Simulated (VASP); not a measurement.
These are optB88-vdW, VASP's PBE PAW potentials (set 64) (plane waves; VASP 6.6.1) values and carry that method's errors.

A VASP calculation is set up with these files.

### KPOINTS
```
k-points along high-symmetry lines
10
Line-mode
Reciprocal
  0.000000   0.000000   0.000000 ! GAMMA
  0.500000  -0.000000   0.000000 ! M

  0.500000  -0.000000   0.000000 ! M
  0.333333   0.333333   0.000000 ! K

  0.333333   0.333333   0.000000 ! K
  0.000000   0.000000   0.000000 ! GAMMA

  0.000000   0.000000   0.000000 ! GAMMA
  0.000000   0.000000   0.500000 ! A

  0.000000   0.000000   0.500000 ! A
  0.500000  -0.000000   0.500000 ! L

  0.500000  -0.000000   0.500000 ! L
  0.333333   0.333333   0.500000 ! H

  0.333333   0.333333   0.500000 ! H
  0.000000   0.000000   0.500000 ! A

  0.500000  -0.000000   0.500000 ! L
  0.500000  -0.000000   0.000000 ! M

  0.333333   0.333333   0.500000 ! H
  0.333333   0.333333   0.000000 ! K
```

**INCAR**
```
! general
SYSTEM   = CdI2
PREC     = Accurate
ENCUT    = 520   ! plane-wave cut-off (eV)
LREAL    = F   ! projection in real space or not
LASPH    = T
ICHARG   = 11   ! fixed density

! electronic loop
EDIFF    = 1E-7   ! SCF stop (eV)
NELM     = 100   ! most electronic steps
ALGO     = Normal   ! blocked Davidson
LMAXMIX  = 4

! smearing
ISMEAR   = 0   ! Gaussian
SIGMA    = 0.05   ! width (eV)

! functional
GGA      = BO
LUSE_VDW = T
AGGAC    = 0.0
PARAM1   = 0.1833333333
PARAM2   = 0.22

! output
LWAVE    = F
LCHARG   = F
LORBIT   = 11   ! lm-projected
```

### POSCAR
```
CdI2
1.0
  2.1472874544  -3.7192112686   0.0000000000
  2.1472874544   3.7192112686   0.0000000000
  0.0000000000   0.0000000000   6.9215376970
Cd I
1 2
Direct
  0.0000000000   0.0000000000   0.0000000000
  0.3333330000   0.6666670000   0.2511632540
  0.6666670000   0.3333330000   0.7488367460
```

POTCAR, in this order: Cd I (PBE.64 set). Program: vasp_std. Read from the step before: CHGCAR.

Output

**OUTCAR**
```
 ion  position               nearest neighbor table
   1  0.000  0.000  0.000-   2 3.03   3 3.03   3 3.03   2 3.03   3 3.03   2 3.03
   2  0.333  0.667  0.251-   1 3.03   1 3.03   1 3.03
   3  0.667  0.333  0.749-   1 3.03   1 3.03   1 3.03
  LATTYP: Found a hexagonal cell.
 ALAT       =     4.2945751678
 C/A-ratio  =     1.6116932238
 Subroutine PRICEL returns:
 Original cell was already a primitive cell.
 Subroutine GETGRP returns: Found 12 space group operations
The static configuration has the point symmetry D_3d.
The dynamic configuration has the point symmetry D_3d.
 Subroutine INISYM returns: Found 12 space group operations
   k-points           NKPTS =     90   k-points in BZ     NKDIM =     90   number of bands    NBANDS=     17
   number of dos      NEDOS =    301   number of ions     NIONS =      3
   total plane-waves  NPLWV =  55296
   dimension x,y,z NGX =    32 NGY =   32 NGZ =   54
   dimension x,y,z NGXF=    64 NGYF=   64 NGZF=  108
   ions per type =               1   2
   PREC   = accura    normal or accurate (medium, high low for compatibility)
   ISTART =      0    job   : 0-new  1-cont  2-samecut
   ICHARG =     11    charge: 1-file 2-atom 10-const
   ISPIN  =      1    spin polarized calculation?
   LNONCOLLINEAR =      F non collinear calculations
   LSORBIT =      F    spin-orbit coupling
...
```

File OSZICAR:
```
       N       E                     dE             d eps       ncg     rms          rms(c)
DAV:   1     0.168130655778E+03    0.16813E+03   -0.11696E+04  3068   0.130E+03
DAV:   2     0.109593421240E+02   -0.15717E+03   -0.15437E+03  3829   0.279E+02
DAV:   3     0.226088750710E+01   -0.86985E+01   -0.86849E+01  3501   0.664E+01
DAV:   4     0.213222625889E+01   -0.12866E+00   -0.12864E+00  4566   0.767E+00
DAV:   5     0.213140023485E+01   -0.82602E-03   -0.82601E-03  3820   0.547E-01
DAV:   6     0.213137219177E+01   -0.28043E-04   -0.28043E-04  4582   0.666E-02
DAV:   7     0.213137162378E+01   -0.56798E-06   -0.56802E-06  3883   0.562E-03
DAV:   8     0.213137159362E+01   -0.30165E-07   -0.30160E-07  3164   0.850E-04
   1 F= 0.21313716E+01 E0= 0.21313716E+01  d E =-.702712E-13
```

### OUTCAR
```
 val. band max:        1.5610952819   @ k =   0.0000   0.0000   0.5000

 cond. band min:       3.7922126904   @ k =   0.0000   0.0000   0.0000



 k-point     1 :       0.0000    0.0000    0.0000
  band No.  band energies     occupation
      1     -10.4170      2.00000
      2      -9.7783      2.00000
      3      -6.0287      2.00000
      4      -6.0287      2.00000
      5      -5.9239      2.00000
      6      -5.8585      2.00000
      7      -5.8585      2.00000
      8      -2.0420      2.00000
      9       1.3029      2.00000
     10       1.3029      2.00000
     11       1.4134      2.00000
     12       1.4134      2.00000
     13       1.4693      2.00000
     14       3.7922      0.00000
     15       6.0669      0.00000
     16       7.8777      0.00000
     17       7.8777      0.00000

 k-point     2 :       0.0556    0.0000    0.0000
  band No.  band energies     occupation
      1     -10.4029      2.00000
      2      -9.7762      2.00000
      3      -6.0265      2.00000
      4      -6.0218      2.00000
      5      -5.9212      2.00000
      6      -5.8591      2.00000
      7      -5.8583      2.00000
      8      -2.0265      2.00000
      9       1.0863      2.00000
     10       1.2095      2.00000
     11       1.3319      2.00000
     12       1.4688      2.00000
     13       1.5047      2.00000
     14       3.9410      0.00000
     15       6.1925      0.00000
     16       7.7109      0.00000
     17       7.9186      0.00000

 k-point     3 :       0.1111    0.0000    0.0000
  band No.  band energies     occupation
      1     -10.3615      2.00000
      2      -9.7704      2.00000
      3      -6.0203      2.00000
      4      -6.0021      2.00000
      5      -5.9132      2.00000
      6      -5.8607      2.00000
      7      -5.8572      2.00000
      8      -1.9822      2.00000
      9       0.6617      2.00000
     10       1.0494      2.00000
     11       1.0950      2.00000
     12       1.5110      2.00000
...
```

The density is held fixed in this step, so its total energy and stress have no physical meaning. Unless said otherwise, spin-orbit coupling is left out, though it shifts the bands of the heavy elements here.

The compound is CdI2 in the 1T layered structure. It was relaxed first.
